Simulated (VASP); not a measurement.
# La3Al4Si8 (a cell with a defect) in VASP: a series of runs, part 2 of 2

VASP 6.6.1.

### 3 Single point, PBE

File INCAR:

```
SYSTEM = La3Al4Si8
ALGO     = Fast           ! electronic algorithm
EDIFF    = 1E-6           ! SCF threshold, eV
ENCUT    = 520            ! plane-wave cutoff, eV
GGA      = PE             ! functional
ISIF     = 2              ! what is computed and relaxed
ISMEAR   = -1             ! smearing method
LASPH    = .True.         ! aspherical terms in the spheres
LCHARG   = .True.         ! write CHGCAR
LELF     = .True.         ! ELF
LREAL    = Auto         
LVHAR    = .True.       
LWAVE    = .False.        ! write WAVECAR
NBANDS   = 52             ! bands
NELM     = 100            ! most SCF steps
PREC     = Accurate       ! precision mode
SIGMA    = 0.1            ! smearing width, eV
```

File KPOINTS:

```
k-points
0
Gamma
  2 4 2
  0 0 0
```

File POSCAR:

```
La3Al4Si8
1.0
    6.4118800000      3.6922280000      0.0101930000
   -2.1619850000      3.7349960000     -0.0077080000
    0.0243960000     -0.0101750000     11.6468540000
La Si Al
3 8 4
Direct
    0.4984623667      0.4429424986      0.2018838198
    0.0073814372      0.0076686534      0.7995419081
    0.4873436765      0.4862146858      0.8089311713
    0.2279182082      0.5118965481      0.9691940440
    0.6748169727      0.0024242366      0.9672369274
    0.3386997116      0.0128243136      0.0040607948
    0.7596762805      0.5245614530      0.0111019628
    0.1341606615      0.4608380367      0.3366068331
    0.6407990052      0.9591955050      0.3500151041
    0.3506218380      0.9856971709      0.6279860523
    0.8408788255      0.5007339581      0.6265036532
    0.1691118900      0.5106802560      0.5823458048
    0.6803257747      0.9871965883      0.5938263458
    0.3122330354      0.9787730419      0.4085456718
    0.8408813921      0.4475589636      0.4015488372
```

Potentials or basis: VASP PAW PBE potentials, release 64 (La, Si, Al).

Run with:

```bash
$ cat potpaw_PBE.64/La/POTCAR potpaw_PBE.64/Si/POTCAR potpaw_PBE.64/Al/POTCAR > POTCAR
$ mpirun -np 1 vasp_std > vasp.out
```

OUTCAR:

```text
SYSTEM = La3Al4Si8
   EDIFF = 1E-6
   ENCUT = 520
   GGA = PE
   ISIF = 2
   ISMEAR = -1
   LASPH = .True.
   LREAL = Auto
   NELM = 100
   PREC = Accurate

 ion  position               nearest neighbor table
   1  0.498  0.443  0.202-   9 2.91   7 2.96   9 3.00   8 3.12   6 3.18   4 3.39  14 3.42  15 3.44

   2  0.007  0.008  0.800-   5 3.14  11 3.19  11 3.21  10 3.23   4 3.35   4 3.36  13 3.41  12 3.52

   3  0.487  0.486  0.809-   4 2.68   7 3.11   5 3.12  10 3.18  10 3.19   5 3.20   6 3.25  11 3.37
                             6 3.39
   4  0.228  0.512  0.969-   6 2.34   6 2.34   3 2.68   2 3.35   2 3.36   1 3.39
   5  0.675  0.002  0.967-   7 2.22   7 2.39   6 2.52   3 3.12   2 3.14   3 3.20
   6  0.339  0.013  0.004-   4 2.34   4 2.34   5 2.52   1 3.18   3 3.25   3 3.39
   7  0.760  0.525  0.011-   5 2.22   5 2.39   1 2.96   3 3.11
   8  0.134  0.461  0.337-  15 2.30  14 2.61  14 2.72  12 2.88   1 3.12
   9  0.641  0.959  0.350-  14 2.52  15 2.64  15 2.73  13 2.86   1 2.91   1 3.00
  10  0.351  0.986  0.628-  13 2.47  12 2.50  14 2.57  12 2.69   3 3.18   3 3.19   2 3.23
  11  0.841  0.501  0.627-  13 2.45  12 2.48  13 2.54  15 2.63   2 3.19   2 3.21   3 3.37
  12  0.169  0.511  0.582-  11 2.48  10 2.50  10 2.69   8 2.88  14 3.05  15 3.23  14 3.23   2 3.52

  13  0.680  0.987  0.594-  11 2.45  10 2.47  11 2.54   9 2.86  15 3.22   2 3.41
  14  0.312  0.979  0.409-   9 2.52  10 2.57   8 2.61   8 2.72  12 3.05  12 3.23   1 3.42
  15  0.841  0.448  0.402-   8 2.30  11 2.63   9 2.64   9 2.73  13 3.22  12 3.23   1 3.44

  LATTYP: Found a triclinic cell.
 ALAT       =     7.3989767290
 B/A-ratio  =     1.1565351312
 C/A-ratio  =     1.5741209118
 COS(alpha) =     0.0005724295
 COS(beta)  =     0.0027568567
 COS(gamma) =     0.8635142987

  Lattice vectors:

 A1 = (   6.4118800000,   3.6922280000,   0.0101930000)
 A2 = (   4.2498950000,   7.4272240000,   0.0024850000)
 A3 = (   0.0243960000,  -0.0101750000,  11.6468540000)

[... 175 lines left out ...]
 NGX is ok and might be reduce to    56
   NGX = 27   NGY = 17   NGZ = 43

 number of electron      76.9999999 magnetization

 Free energy of the ion-electron system (eV)
  ---------------------------------------------------
  ext. energy  EPLUGINS =         0.00000000
  ---------------------------------------------------
  free energy    TOTEN  =       -74.76391676 eV

  energy without entropy =      -74.55350691  energy(sigma->0) =      -74.65871183

 E-fermi :   5.7826     XC(G=0):  -9.1412

 val. band max:        5.7443905837   @ k =   0.5000   0.5000   0.5000
 cond. band min:       5.8323837746   @ k =   0.5000  -0.0000  -0.0000
 fundamental gap:      0.0879931909
 Fermi energy:         5.7825898152

 k-point     1 :       0.0000    0.0000    0.0000
  band No.  band energies     occupation
      1     -27.1302      2.00000
      2     -26.7136      2.00000
      3     -26.5236      2.00000
      4     -10.9833      2.00000
      5     -10.9405      2.00000
      6     -10.7210      2.00000
[... 625 lines left out ...]
     49       7.6763      0.00000
     50       7.7226      0.00000
 [bands above 50 left out]

------------------------ aborting loop because EDIFF is reached ----------------------------------------

  FORCE on cell =-STRESS in cart. coord.  units (eV):
  Direction    XX          YY          ZZ          XY          YZ          ZX
  --------------------------------------------------------------------------------------
  -------------------------------------------------------------------------------------
  Total       -0.2251727     -5.0834087     -3.4285168      3.1802066     -3.1463251     -2.7497365
  in kB       -0.9700831    -21.9002065    -14.7706450     13.7008814    -13.5549143    -11.8463417
  external PRESSURE =     -12.5469782 kB  Pullay stress =       0.0000000 kB

 VOLUME and BASIS-vectors are now :
 -----------------------------------------------------------------------------
  energy-cutoff  :      520.00
  volume of cell :      371.89
      direct lattice vectors                 reciprocal lattice vectors
     6.411880000  3.692228000  0.010193000     0.116971642  0.067708105 -0.000185862
    -2.161985000  3.734996000 -0.007708000    -0.115632732  0.200805299  0.000417638
     0.024396000 -0.010175000 11.646854000    -0.000178897  0.000073639  0.085860535

 POSITION                                       TOTAL-FORCE (eV/Angst)
 -----------------------------------------------------------------------------------
      2.24337      3.49277      2.35298        -0.869726      0.122641     -0.538845
      0.05026      0.04776      9.31216         0.148661     -0.011054      0.518826
      2.09333      3.60716      9.42272         1.328645      0.916445     -2.064143
      0.37832      2.74360     11.28644        -2.240749     -1.287426      0.847882
      4.34520      2.49079     11.27213        -1.557671      0.274259     -0.274081
      2.14408      1.29841      0.05065         0.744648      0.132802      0.402917
      3.73713      4.76402      0.13300         2.251278      0.020039      0.236433
     -0.12789      2.21316      3.91823         1.620550      1.213697      0.412533
      2.04350      5.94501      4.07571         1.008453      0.254183      0.920568
      0.13240      4.96976      7.31004        -0.921087      0.040784      0.493985
      4.32432      4.96858      7.30151         0.185691     -0.342750      0.474463
     -0.00555      2.52586      6.78028         0.642053     -0.232529     -0.772453
      2.24235      6.19305      6.91553        -0.194096      0.254704     -0.899763
     -0.10412      4.80439      4.75391        -0.454215     -0.537741     -0.181218
      4.43381      4.77227      4.68190        -1.692435     -0.818054      0.422897
 -----------------------------------------------------------------------------------
    total drift:                               -0.001352     -0.011617      0.011969

  FREE ENERGIE OF THE ION-ELECTRON SYSTEM (eV)
  ---------------------------------------------------
  free  energy   TOTEN  =       -74.7639167644 eV

  energy  without entropy=      -74.5535069054  energy(sigma->0) =      -74.65871183
```

stdout:

```text
POSCAR found type information on POSCAR LaSiAl
 POSCAR found :  3 types and      15 ions
 scaLAPACK will be used
 LDA part: xc-table for (Slater+PW92), standard interpolation
 POSCAR, INCAR and KPOINTS ok, starting setup
 FFT: planning ... GRIDC
 FFT: planning ... GRID_SOFT
 FFT: planning ... GRID
 WAVECAR not read
 entering main loop
WARNING in EDDRMM: call to ZHEGV failed, returncode =   6  3     33
WARNING in EDDRMM: call to ZHEGV failed, returncode =   6  3     20
WARNING in EDDRMM: call to ZHEGV failed, returncode =   6  3     37
WARNING in EDDRMM: call to ZHEGV failed, returncode =   8  4     13
WARNING in EDDRMM: call to ZHEGV failed, returncode =   8  4     43
```

It took 24 min on 1 thread of Intel Xeon Platinum 8488C (Sapphire Rapids), shared host; peak memory 0.47 GiB.

What came out:

- Free energy: -74.7639 eV
- Pressure: -1.3 GPa
- Largest force: 2.720 eV/Å
- Band gap on the k mesh: none (metal or under the smearing width)

Forces on the atoms (eV/Å):
```
La  -0.870  0.123 -0.539
La   0.149 -0.011  0.519
La   1.329  0.916 -2.064
Si  -2.241 -1.287  0.848
Si  -1.558  0.274 -0.274
Si   0.745  0.133  0.403
Si   2.251  0.020  0.236
Si   1.621  1.214  0.413
Si   1.008  0.254  0.921
Si  -0.921  0.041  0.494
Si   0.186 -0.343  0.474
Al   0.642 -0.233 -0.772
Al  -0.194  0.255 -0.900
Al  -0.454 -0.538 -0.181
Al  -1.692 -0.818  0.423
```

Stress tensor (GPa, compression positive):
```
-0.10  1.37 -1.18
 1.37 -2.19 -1.36
-1.18 -1.36 -1.48
```

Caveat: the k mesh is coarse (spacing up to 0.42 Å⁻¹), so the values aren't converged.

### 4 Single point, PBE

File INCAR:

```
ALGO = Fast ; EDIFF = 1E-7
ENCUT = 520 ; GGA = PE
ISIF = 2 ; ISMEAR = -1
LASPH = True ; LCHARG = False
LREAL = Auto ; LWAVE = False
NBANDS = 52 ; NELM = 100
PREC = Accurate ; SIGMA = 0.1
```

File KPOINTS:

```
k-points
0
Gamma
  2 4 2
```

File POSCAR:

```
La3Al4Si8
1.0
    6.4118800000      3.6922280000      0.0101930000
   -2.1619850000      3.7349960000     -0.0077080000
    0.0243960000     -0.0101750000     11.6468540000
La Si Al
3 8 4
Direct
    0.4965922383      0.4565417590      0.1996472403
    0.0083972108      0.0027907857      0.8019646266
    0.4923928527      0.4891852977      0.8061727811
    0.2323477860      0.4995455116      0.9663379635
    0.6592668010      0.0081185288      0.9630481048
    0.3478178461      0.0093372569      0.0108508842
    0.7503832939      0.4945626084      0.0111619354
    0.1302421936      0.4645852834      0.3341571436
    0.6436904070      0.9229796681      0.3549987998
    0.3403950600      1.0348962028      0.6270613792
    0.8300133668      0.4982383776      0.6193553294
    0.1887107644      0.4812985492      0.5879434327
    0.6652923915      1.0072205151      0.6013553815
    0.3266896535      0.9716957235      0.4191967104
    0.8350450875      0.4307692528      0.3969817733
```

Run with:

```bash
$ cat potpaw_PBE.64/La/POTCAR potpaw_PBE.64/Si/POTCAR potpaw_PBE.64/Al/POTCAR > POTCAR
$ mpirun -np 1 vasp_std > vasp.out
```

Run time: 23 min. Hardware: 1 thread of Intel Xeon Platinum 8488C (Sapphire Rapids), shared host; peak memory 0.47 GiB.

The run converged. Its results:

| Quantity | Value |
| --- | --- |
| Free energy | -74.2695 eV |
| Pressure | -0.5 GPa |
| Largest force | 2.582 eV/Å |
| Band gap on the k mesh | none (metal or under the smearing width) |

Forces on the atoms (eV/Å):
```
La  -0.640 -0.540 -0.124
La  -0.119 -0.139  0.428
La   0.965  1.074 -1.891
Si  -2.243 -0.918  0.890
Si   0.172 -0.666 -0.187
Si   0.116 -0.622  0.168
Si   1.499  1.543  0.025
Si   1.922  1.137  0.610
Si   0.384  1.068  0.622
Si   0.996 -1.718  1.360
Si   0.532  0.594  0.554
Al  -2.059  0.886 -1.146
Al   0.526 -0.064 -0.968
Al  -0.801 -0.705 -0.958
Al  -1.249 -0.931  0.617
```

Stress tensor (GPa, compression positive):
```
 0.88  1.64 -1.56
 1.64 -1.55 -0.54
-1.56 -0.54 -0.74
```

Levels at points of the mesh, in eV from the Fermi level:
| k point | band 34 | band 35 | band 36 | band 37 | band 38 | band 39 | band 40 | band 41 | band 42 | band 43 |
| --- | --- | --- | --- | --- | --- | --- | --- | --- | --- | --- |
| (0.00, 0.00, 0.00) | -1.13 | -0.84 | -0.57 | -0.32 | -0.17 | -0.14 | 0.07 | 0.16 | 0.24 | 0.57 |
| (0.50, 0.00, 0.00) | -1.16 | -0.97 | -0.55 | -0.37 | -0.35 | -0.06 | 0.17 | 0.42 | 0.72 | 1.03 |
| (0.00, 0.50, 0.00) | -1.43 | -1.31 | -1.27 | -1.02 | -0.76 | 0.71 | 0.91 | 1.22 | 1.30 | 1.44 |
| (0.50, 0.50, 0.00) | -1.45 | -1.09 | -0.94 | -0.90 | -0.69 | -0.57 | -0.15 | 0.12 | 0.77 | 1.16 |
| (0.00, 0.00, 0.50) | -1.02 | -0.80 | -0.64 | -0.38 | -0.20 | -0.12 | 0.10 | 0.17 | 0.32 | 0.80 |
| (0.50, 0.00, 0.50) | -1.16 | -1.07 | -0.74 | -0.49 | -0.40 | -0.25 | 0.12 | 0.51 | 0.63 | 1.19 |
| (0.00, 0.50, 0.50) | -1.59 | -1.29 | -1.17 | -0.69 | -0.51 | 0.50 | 0.73 | 0.96 | 1.08 | 1.55 |
| (0.50, 0.50, 0.50) | -1.40 | -1.10 | -0.98 | -0.92 | -0.52 | -0.16 | 0.09 | 0.19 | 0.70 | 1.01 |

Caveat: the k mesh is coarse (spacing up to 0.42 Å⁻¹), so the values aren't converged. The run has no spin-orbit coupling, so splittings on La are missing.
